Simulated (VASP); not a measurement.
Computed with PBEsol GGA, VASP's PBE PAW potentials (set 64) (plane waves; VASP).

VASP ran on this input.

File KPOINTS:
```
Regular mesh
0
gamma
10 10 9
```

INCAR:
```
# general
SYSTEM   =  HoSi2
PREC     =  Accurate
ENCUT    =  400   # plane-wave cut-off (eV)
LREAL    =  .FALSE.
LASPH    =  .TRUE.   # aspherical one-centre terms

# electronic loop
EDIFF    =  1E-7   # SCF stop (eV)
NELM     =  100
ALGO     =  Normal
LMAXMIX  =  6

# smearing
ISMEAR   =  -5   # tetrahedra, Bloechl

# functional
GGA      =  PS   # PBEsol

# ions
ISIF     =  2

# output
LWAVE    =  .FALSE.
LCHARG   =  .TRUE.
LORBIT   =  11   # lm-projected
NEDOS    =  601

# other
LEFG     =  .TRUE.
```

File POSCAR:
```
HoSi2
1
    4.0472996491     0.0000000000     0.0000000000
   -2.0236498246     3.5050643829    -0.0000000000
   -0.0000000000    -0.0000000000     3.8454067152
Si Ho
2 1
Direct
  0.3333330000   0.6666670000   0.5000000000
  0.6666670000   0.3333330000   0.5000000000
  0.0000000000   0.0000000000   0.0000000000
```

POTCAR, in this order: Si Ho_3 (PBE.64 set). Program: vasp_std.

The run wrote:

### OSZICAR
```
       N       E                     dE             d eps       ncg     rms          rms(c)
DAV:   1     0.403020260933E+02    0.40302E+02   -0.63639E+03  2096   0.102E+03
DAV:   2    -0.150073806372E+02   -0.55309E+02   -0.51375E+02  2648   0.299E+02
DAV:   3    -0.182977462982E+02   -0.32904E+01   -0.31548E+01  2768   0.536E+01
DAV:   4    -0.183846398484E+02   -0.86894E-01   -0.85793E-01  2620   0.531E+00
DAV:   5    -0.183870039166E+02   -0.23641E-02   -0.23274E-02  2392   0.824E-01    0.228E+01
DAV:   6    -0.182477665067E+02    0.13924E+00   -0.28351E-01  3080   0.520E+00    0.141E+01
DAV:   7    -0.182381967364E+02    0.95698E-02   -0.18696E-01  3092   0.483E+00    0.822E-01
DAV:   8    -0.182313850359E+02    0.68117E-02   -0.44330E-02  2960   0.178E+00    0.236E-01
DAV:   9    -0.182313337212E+02    0.51315E-04   -0.12408E-03  2720   0.297E-01    0.136E-01
DAV:  10    -0.182313392460E+02   -0.55248E-05   -0.36249E-05  2752   0.569E-02    0.321E-02
DAV:  11    -0.182313439503E+02   -0.47042E-05   -0.16325E-05  2728   0.257E-02    0.317E-02
DAV:  12    -0.182313406365E+02    0.33137E-05   -0.17754E-06  2928   0.116E-02    0.680E-03
DAV:  13    -0.182313401638E+02    0.47277E-06   -0.84138E-08  1456   0.320E-03    0.200E-03
DAV:  14    -0.182313400971E+02    0.66614E-07   -0.22376E-08  1436   0.265E-03
   1 F= -.18231340E+02 E0= -.18231340E+02  d E =0.000000E+00
```

### OUTCAR
```
------------------------ aborting loop because EDIFF is reached ----------------------------------------
  FORCE on cell =-STRESS in cart. coord.  units (eV):
  Direction    XX          YY          ZZ          XY          YZ          ZX
  --------------------------------------------------------------------------------------
  Total        0.2483948      0.2483948     -0.0059514     -0.0000000      0.0000000      0.0000000
  in kB        7.2954045      7.2954048     -0.1747952     -0.0000000      0.0000000      0.0000000
  external PRESSURE =       4.8053381 kB  Pullay stress =       0.0000000 kB
  volume of cell :       54.55
      direct lattice vectors                 reciprocal lattice vectors
     4.047299649  0.000000000  0.000000000     0.247078321  0.142650732  0.000000000
    -2.023649825  3.505064383  0.000000000     0.000000000  0.285301464  0.000000000
     0.000000000  0.000000000  3.845406715     0.000000000  0.000000000  0.260050516
 POSITION                                       TOTAL-FORCE (eV/Angst)
 -----------------------------------------------------------------------------------
     -0.00000      2.33671      1.92270        -0.000000      0.000000      0.000000
      2.02365      1.16835      1.92270         0.000000      0.000000      0.000000
      0.00000      0.00000      0.00000         0.000000      0.000000      0.000000
 -----------------------------------------------------------------------------------
    total drift:                               -0.000000     -0.000000      0.000000
  FREE ENERGIE OF THE ION-ELECTRON SYSTEM (eV)
  ---------------------------------------------------
  free  energy   TOTEN  =       -18.2313400971 eV

  energy  without entropy=      -18.2313400971  energy(sigma->0) =      -18.23134010

 total charge

# of ion       s       p       d       tot
------------------------------------------
    1        0.763   0.919   0.000   1.682
    2        0.763   0.919   0.000   1.682
    3        0.310   6.622   1.381   8.314
--------------------------------------------------
tot          1.836   8.460   1.381  11.677
```
(Selected blocks of OUTCAR.)

File OUTCAR:
```
 val. band max:        7.2821034576   @ k =   0.2000  -0.0000   0.3333

 cond. band min:       7.1818638375   @ k =   0.3000   0.2000   0.1111


 Fermi energy:         7.2156708445

 k-point     1 :       0.0000    0.0000    0.0000
  band No.  band energies     occupation
      1     -16.6618      2.00000
      2     -16.6618      2.00000
      3     -16.6432      2.00000
      4      -5.2199      2.00000
      5       3.5668      2.00000
      6       3.5668      2.00000
      7       5.2618      2.00000
      8       5.6347      2.00000
      9       5.9794      2.00000
     10       8.2742      0.00000
     11       8.2743      0.00000
     12      10.0493      0.00000

 k-point     2 :       0.1000   -0.0000    0.0000
  band No.  band energies     occupation
      1     -16.6795      2.00000
      2     -16.6657      2.00000
      3     -16.6408      2.00000
      4      -5.0859      2.00000
      5       2.7817      2.00000
      6       3.5326      2.00000
      7       5.2055      2.00000
      8       5.6593      2.00000
      9       6.7510      2.11374
     10       8.0412      0.00000
     11       8.3913      0.00000
     12       9.9069      0.00000

 k-point     3 :       0.2000   -0.0000    0.0000
  band No.  band energies     occupation
      1     -16.7250      2.00000
      2     -16.6758      2.00000
      3     -16.6344      2.00000
      4      -4.6940      2.00000
      5       1.4828      2.00000
      6       3.4435      2.00000
      7       5.0792      2.00000
      8       5.4611      2.00000
      9       7.2592      0.37319
     10       8.7473      0.00000
     11       9.0344      0.00000
     12       9.5858      0.00000

 k-point     4 :       0.3000    0.0000    0.0000
  band No.  band energies     occupation
      1     -16.7802      2.00000
      2     -16.6882      2.00000
      3     -16.6266      2.00000
      4      -4.0732      2.00000
      5       0.1908      2.00000
      6       3.3354      2.00000
...
```

The 4f electrons are frozen in the core of the lanthanide potential, so 4f levels and their magnetism are missing. For a metal the tetrahedron method with Blöchl corrections gives inexact stress and forces.

The structure comes from a measured HoSi2 entry (P6/mmm) of the Crystallography Open Database, whose conditions weren't checked. It was relaxed first, which changed the volume by +5 % and the shape far more: a grew from 3.82 to 4.05 Å, while c shrank from 4.11 to 3.85 Å. The cell here is thus far from the measured one. The electron count is odd and the run is not spin-polarised, which forces a metal.
